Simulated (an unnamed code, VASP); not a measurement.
## One calculation of LaBi, two programs

The input INCAR:

```
SYSTEM = LaBi
PREC = Accurate
ENCUT = 520
EDIFF = 1E-7
ISMEAR = -1
SIGMA = 0.02
LREAL = .False.
LASPH = .True.
NELM = 100
ALGO = Normal
ISIF = 2
LWAVE = .False.
LCHARG = .True.
GGA = PE
LELF = .True.
LVHAR = .True.
NBANDS = 20
```

The input KPOINTS:

```
Automatic mesh
0
Gamma
  6 6 6
  0 0 0
```

The input POSCAR:

```
LaBi
1.0
    0.0000000000      3.6940207877      3.6940207877
    3.6940207877      0.0000000000      3.6940207877
    3.6940207877      3.6940207877      0.0000000000
La Bi
1 1
Direct
    0.0000000000      0.0000000000      0.0000000000
    0.2500000000      0.2500000000      0.2500000000
```

Input for the unnamed code:

```yaml
crystal:
  lattice:
    - [0.0, 3.6940207877, 3.6940207877]
    - [3.6940207877, 0.0, 3.6940207877]
    - [3.6940207877, 3.6940207877, 0.0]
  atoms:
    - { symbol: La, position: [0.0, 0.0, 0.0] }
    - { symbol: Bi, position: [0.25, 0.25, 0.25] }
kpoints:
  mp_grid: { grid: [6, 6, 6] }
  band_path:
    path:
      - [0.0, 0.0, 0.0]
      - [-0.5, -0.5, 0.0]
      - [-0.375, -0.375, 0.25]
      - [-0.375, 0.0, 0.375]
      - [0.0, 0.0, 0.5]
      - [-0.5, -0.25, 0.25]
      - [0.25, -0.5, -0.25]
    npoints: 1
hamiltonian:
  xc: pbe
scf:
  occupations: { method: fermi_dirac, width: 0.02 }
  n_extra_bands: 4
output:
  forces: true
  stress: true
  eigenvalues: true
```

Alike in both runs: task single point; functional PBE; k mesh 6 × 6 × 6; occupations fermi-dirac, width 0.02 eV; no spin polarisation.

|  | VASP | unnamed code |
| --- | --- | --- |
| version | VASP 6.6.1 | unnamed code |
| potentials or method | VASP PAW PBE potentials, release 64 (La, Bi_d) | plane waves, PAW |
| plane-wave cutoff (eV) | 520 | 420 |
| valence electrons in the cell | 26 | 26 |

|  | VASP | unnamed code | unnamed code less VASP |
| --- | --- | --- | --- |
| gap on the k mesh at the Fermi level (eV) | 1.25 | 1.25 | 0.000 |
| pressure (GPa) | 0.2 | 0.2 | +0.07 |

The functional is the same, so the differences come from potentials, cutoffs and numerics.

Neither program's run includes spin-orbit coupling.

How long it took:

|  | unnamed code | VASP |
| --- | --- | --- |
| wall time | 1.6 s | not given |
| run on | 2 threads | 1 core |
| processor | not recorded | Intel Xeon Platinum 8488C (Sapphire Rapids) |
| launch command | `dft run input.yaml --threads 2 --pin off --max-ram 2211MiB --backend cpu --events-out ev --progress --plain --runs-dir out` | `mpirun -np 1 vasp_std > vasp.out` |

Each run was timed once on a host shared with other jobs, which can slow it. A run may also have computed things that aren't shown. The unnamed code was a development build.
